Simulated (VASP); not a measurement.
All values below come from HSE06 screened hybrid, VASP's PBE PAW potentials (set 64) (plane waves; VASP).

A VASP calculation is set up with these files.

INCAR:
```
ISMEAR = 0
AEXX = 0.25
ALGO = Normal   # blocked Davidson
HFSCREEN = 0.2   # 1/Angstrom
NELM = 100
ENCUT = 300   # plane-wave cut-off (eV)
GGA = PE   # PBE
ISYM = 3
ISIF = 2   # forces and stress, cell fixed
SYSTEM = CsSnI3
LASPH = T   # aspherical one-centre terms
PREC = Accurate
LCHARG = F
LMAXMIX = 4
EDIFF = 1E-6
LHFCALC = T
LWAVE = F
SIGMA = 0.05
LREAL = F   # projection in real space or not
PRECFOCK = Fast
```

KPOINTS:
```
Automatic mesh
0
Gamma
3 3 3
0 0 0
```

File POSCAR:
```
CsSnI3
1
    6.2862300000     0.0000000000     0.0000000000
    0.0000000000     6.2862300000     0.0000000000
    0.0000000000     0.0000000000     6.2862300000
Cs Sn I
1 1 3
Direct
  0.5208340000   0.4928000000   0.4996100000
 -0.0113100000   0.0015180000   0.0085750000
  0.4869510000  -0.0056880000   0.0125590000
 -0.0103010000   0.5052330000  -0.0187350000
  0.0138250000   0.0061370000   0.4979910000
```

POTCAR, in this order: Cs_sv Sn_d I (PBE.64 set). Program: vasp_std.

Output

### OUTCAR
```
 ion  position               nearest neighbor table
   1  0.521  0.493  0.500-
   2  0.989  0.002  0.009-   5 3.08   4 3.12   3 3.13   3 3.15   4 3.17   5 3.21
   3  0.487  0.994  0.013-   2 3.13   2 3.15
   4  0.990  0.505  0.981-   2 3.12   2 3.17
   5  0.014  0.006  0.498-   2 3.08   2 3.21
  LATTYP: Found a simple cubic cell.
 ALAT       =     6.2862300000
 Subroutine PRICEL returns:
 Original cell was already a primitive cell.
 Subroutine GETGRP returns: Found  1 space group operations
The static configuration has the point symmetry C_1 .
The dynamic configuration has the point symmetry C_1 .
 Subroutine INISYM returns: Found  1 space group operations
 Subroutine IBZKPT returns following result:
 Found     14 irreducible k-points:

 Following reciprocal coordinates:
            Coordinates               Weight
  0.000000  0.000000  0.000000      1.000000
  0.333333  0.000000  0.000000      2.000000
  0.000000  0.333333  0.000000      2.000000
  0.000000  0.000000  0.333333      2.000000
  0.333333  0.333333  0.000000      2.000000
  0.000000  0.333333  0.333333      2.000000
  0.333333  0.000000  0.333333      2.000000
 -0.333333  0.333333  0.000000      2.000000
 -0.333333  0.000000  0.333333      2.000000
  0.000000 -0.333333  0.333333      2.000000
  0.333333  0.333333  0.333333      2.000000
 -0.333333  0.333333  0.333333      2.000000
 -0.333333 -0.333333  0.333333      2.000000
  0.333333 -0.333333  0.333333      2.000000
 Subroutine IBZKPT_HF returns following result:
   k-points           NKPTS =     14   k-points in BZ     NKDIM =     27   number of bands    NBANDS=     26
   number of dos      NEDOS =    301   number of ions     NIONS =      5
   total plane-waves  NPLWV =  46656
   dimension x,y,z NGX =    36 NGY =   36 NGZ =   36
   dimension x,y,z NGXF=    72 NGYF=   72 NGZF=   72
   ions per type =               1   1   3
   PREC   = accura    normal or accurate (medium, high low for compatibility)
   ISTART =      0    job   : 0-new  1-cont  2-samecut
   ICHARG =      2    charge: 1-file 2-atom 10-const
   ISPIN  =      1    spin polarized calculation?
   LNONCOLLINEAR =      F non collinear calculations
   LSORBIT =      F    spin-orbit coupling
   INIWAV =      1    electr: 0-lowe 1-rand  2-diag
   ENCUT  =  300.0 eV  22.05 Ry    4.70 a.u.   8.88  8.88  8.88*2*pi/ulx,y,z
   NELM   =    100;   NELMIN=  2; NELMDL= -5     # of ELM steps
   EDIFF  = 0.1E-05   stopping-criterion for ELM
   LREAL  =      F    real-space projection
   NLSPLINE    = F    spline interpolate recip. space projectors
   LMAXMIX     =    4 max onsite mixed and CHGCAR
   VOSKOWN=      0    Vosko Wilk Nusair interpolation
   EDIFFG = 0.1E-04   stopping-criterion for IOM
   NSW    =      0    number of steps for IOM
   NBLOCK =      1;   KBLOCK =      1    inner block; outer block
   IBRION =     -1    ionic relax: 0-MD 1-quasi-New 2-CG
   NFREE  =      0    steps in history (QN), initial steepest desc. (CG)
   ISIF   =      2    stress and relaxation
   ISYM   =      3    0-nonsym 1-usesym 2-fastsym
   TEIN   =    0.0    initial temperature
   TEBEG  =    0.0;   TEEND  =   0.0 temperature during run
   SMASS  =  -3.00    Nose mass-parameter (am)
   PSTRESS=    0.0 pullay stress
   NELECT =      44.0000    total number of electrons
   EFERMI =   0.00;   METHOD = LEGACY
   ISMEAR =     0;   SIGMA  =   0.05  broadening in eV -4-tet -1-fermi 0-gaus
   IALGO  =     38    algorithm
   LDIAG  =      T    sub-space diagonalisation (order eigenvalues)
   IMIX   =      1    mixing-type and parameters
     AMIX     =   0.40;   BMIX     =  1.00
     AMIX_MAG =   1.60;   BMIX_MAG =  1.00
     AMIN     =   0.10
   GGA     = PE    functional components
...
```

OSZICAR:
```
       N       E                     dE             d eps       ncg     rms          rms(c)
DAV:   1    -0.554454938506E+04   -0.55445E+04   -0.14231E+04   784   0.104E+03
DAV:   2    -0.582638905487E+04   -0.28184E+03   -0.27670E+03   926   0.256E+02
DAV:   3    -0.585839395573E+04   -0.32005E+02   -0.31937E+02   856   0.104E+02
DAV:   4    -0.585937820997E+04   -0.98425E+00   -0.98341E+00  1028   0.217E+01
DAV:   5    -0.170032928014E+02    0.58424E+04   -0.19969E+01   758   0.341E+01    0.802E+00
DAV:   6    -0.168600378655E+02    0.14325E+00   -0.18232E+00   774   0.680E+00    0.602E+00
DAV:   7    -0.168664209998E+02   -0.63831E-02   -0.38015E-01  1030   0.252E+00    0.454E+00
DAV:   8    -0.168697590360E+02   -0.33380E-02   -0.32398E-02   892   0.811E-01    0.283E+00
DAV:   9    -0.168683436655E+02    0.14154E-02   -0.43043E-03   886   0.360E-01    0.161E+00
DAV:  10    -0.168679239130E+02    0.41975E-03   -0.14790E-03   824   0.208E-01    0.871E-01
DAV:  11    -0.168679368592E+02   -0.12946E-04   -0.57557E-04   818   0.124E-01    0.453E-01
DAV:  12    -0.168679945835E+02   -0.57724E-04   -0.22698E-04   936   0.762E-02    0.236E-01
DAV:  13    -0.168680356529E+02   -0.41069E-04   -0.10803E-04   822   0.505E-02    0.126E-01
DAV:  14    -0.168680606188E+02   -0.24966E-04   -0.57514E-05   814   0.355E-02    0.688E-02
DAV:  15    -0.168680746599E+02   -0.14041E-04   -0.30194E-05   808   0.249E-02    0.386E-02
DAV:  16    -0.168680821114E+02   -0.74515E-05   -0.15930E-05   812   0.177E-02    0.225E-02
DAV:  17    -0.168680859140E+02   -0.38026E-05   -0.83264E-06   692   0.127E-02    0.137E-02
DAV:  18    -0.168680878152E+02   -0.19012E-05   -0.45185E-06   670   0.946E-03    0.886E-03
DAV:  19    -0.168680887477E+02   -0.93252E-06   -0.23440E-06   624   0.684E-03
   1 F= -.16868089E+02 E0= -.16868089E+02  d E =-.174324E-19
```

OUTCAR:
```
------------------------ aborting loop because EDIFF is reached ----------------------------------------
  FORCE on cell =-STRESS in cart. coord.  units (eV):
  Direction    XX          YY          ZZ          XY          YZ          ZX
  --------------------------------------------------------------------------------------
  Total       -1.1748553     -1.2006572     -1.1041792     -0.0123864      0.0003539     -0.0410728
  in kB       -7.5774691     -7.7438833     -7.1216291     -0.0798889      0.0022824     -0.2649073
  external PRESSURE =      -7.4809938 kB  Pullay stress =       0.0000000 kB
  volume of cell :      248.41
      direct lattice vectors                 reciprocal lattice vectors
     6.286230000  0.000000000  0.000000000     0.159077857  0.000000000  0.000000000
     0.000000000  6.286230000  0.000000000     0.000000000  0.159077857  0.000000000
     0.000000000  0.000000000  6.286230000     0.000000000  0.000000000  0.159077857
 POSITION                                       TOTAL-FORCE (eV/Angst)
 -----------------------------------------------------------------------------------
      3.27408      3.09785      3.14066        -0.014517      0.003230      0.001920
      6.21513      0.00954      0.05390         0.054627     -0.009333     -0.044089
      3.06109      6.25047      0.07895         0.089145      0.036253     -0.031671
      6.22148      3.17601      6.16846        -0.024050     -0.028968      0.075392
      0.08691      0.03858      3.13049        -0.105206     -0.001183     -0.001553
 -----------------------------------------------------------------------------------
    total drift:                                0.001748     -0.001591     -0.001644
  FREE ENERGIE OF THE ION-ELECTRON SYSTEM (eV)
  ---------------------------------------------------
  free  energy   TOTEN  =       -16.8680887477 eV

  energy  without entropy=      -16.8680887477  energy(sigma->0) =      -16.86808875

  exchange ACFDT corr.  =         0.00000000  see jH, gK, PRB 81, 115126
```
(Selected blocks of OUTCAR.)

At this cut-off the stress carries a Pulay error, which pulls relaxed volumes low.

The structure is a computed database's cubic perovskite CsSnI3 entry with its atoms displaced slightly from their ideal sites, which breaks the symmetry and gives rise to the forces; how the phase stands against other phases isn't given here. The cell was not relaxed at this level.
